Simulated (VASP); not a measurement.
Calculation: PBE GGA, VASP's PBE PAW potentials (set 64) (plane waves; VASP 6.6.1).

A VASP calculation is set up with these files.

INCAR:
```
SYSTEM  =  Ag
PREC  =  Accurate; ENCUT  =  520; LREAL  =  F
LASPH  =  T
EDIFF  =  1E-6; NELM  =  100; ALGO  =  Normal
LMAXMIX  =  4
ISMEAR  =  1; SIGMA  =  0.1
GGA  =  PE
ISIF  =  2
LWAVE  =  F; LCHARG  =  F
```

POSCAR:
```
Ag
1
    0.0000000000     2.0992770000     2.0088190000
    2.0882910000     0.0000000000     2.0088190000
    2.0882910000     2.0992770000     0.0000000000
Ag
1
Direct
  0.0000000000   0.0000000000   0.0000000000
```

File KPOINTS:
```
Automatic
0
Gamma
14 14 14
0 0 0
```

POTCAR, in this order: Ag_pv (PBE.64 set). Program: vasp_std.

The run wrote:

File OSZICAR:
```
       N       E                     dE             d eps       ncg     rms          rms(c)
DAV:   1     0.127985381007E+03    0.12799E+03   -0.11979E+04 12160   0.143E+03
DAV:   2    -0.149796015823E+01   -0.12948E+03   -0.12260E+03 10920   0.401E+02
DAV:   3    -0.292334638233E+01   -0.14254E+01   -0.14223E+01 11596   0.487E+01
DAV:   4    -0.293153980067E+01   -0.81934E-02   -0.81931E-02 11048   0.393E+00
DAV:   5    -0.293166748014E+01   -0.12768E-03   -0.12768E-03 11652   0.466E-01    0.462E+00
DAV:   6    -0.270489956101E+01    0.22677E+00   -0.72104E-01 10648   0.123E+01    0.349E+00
DAV:   7    -0.270047998745E+01    0.44196E-02   -0.48803E-03 11020   0.115E+00    0.199E+00
DAV:   8    -0.269848028756E+01    0.19997E-02   -0.23310E-03 10996   0.825E-01    0.422E-02
DAV:   9    -0.269851457463E+01   -0.34287E-04   -0.34928E-05 11532   0.809E-02    0.173E-02
DAV:  10    -0.269851621618E+01   -0.16416E-05   -0.51856E-06 11044   0.239E-02    0.101E-03
DAV:  11    -0.269851639830E+01   -0.18212E-06   -0.56443E-08  5500   0.258E-03
   1 F= -.26985164E+01 E0= -.26984802E+01  d E =-.108660E-03
```

### OUTCAR
```
------------------------ aborting loop because EDIFF is reached ----------------------------------------
  FORCE on cell =-STRESS in cart. coord.  units (eV):
  Direction    XX          YY          ZZ          XY          YZ          ZX
  --------------------------------------------------------------------------------------
  Total        0.0839650      0.0607677      0.1879836      0.0000000      0.0000000      0.0000000
  in kB        7.6379588      5.5277910     17.1001138      0.0000000      0.0000000      0.0000000
  external PRESSURE =      10.0886212 kB  Pullay stress =       0.0000000 kB
  volume of cell :       17.61
      direct lattice vectors                 reciprocal lattice vectors
     0.000000000  2.099277000  2.008819000    -0.239430233  0.238177239  0.248902465
     2.088291000  0.000000000  2.008819000     0.239430233 -0.238177239  0.248902465
     2.088291000  2.099277000  0.000000000     0.239430233  0.238177239 -0.248902465
 POSITION                                       TOTAL-FORCE (eV/Angst)
 -----------------------------------------------------------------------------------
      0.00000      0.00000      0.00000         0.000000      0.000000      0.000000
 -----------------------------------------------------------------------------------
    total drift:                               -0.000000     -0.000000     -0.000000
  FREE ENERGIE OF THE ION-ELECTRON SYSTEM (eV)
  ---------------------------------------------------
  free  energy   TOTEN  =        -2.6985163983 eV

  energy  without entropy=       -2.6984077388  energy(sigma->0) =       -2.69848018
```
(Selected blocks of OUTCAR.)

The crystal is fcc Ag with its cell strained to face-centred orthorhombic (Fmmm), which is why the three diagonal stresses differ. The cell was not relaxed at this level. The run is one of a series of settings (ENCUT = 520, POTCAR Ag_pv (PBE.64 set) against the base run), some of them coarse on purpose.
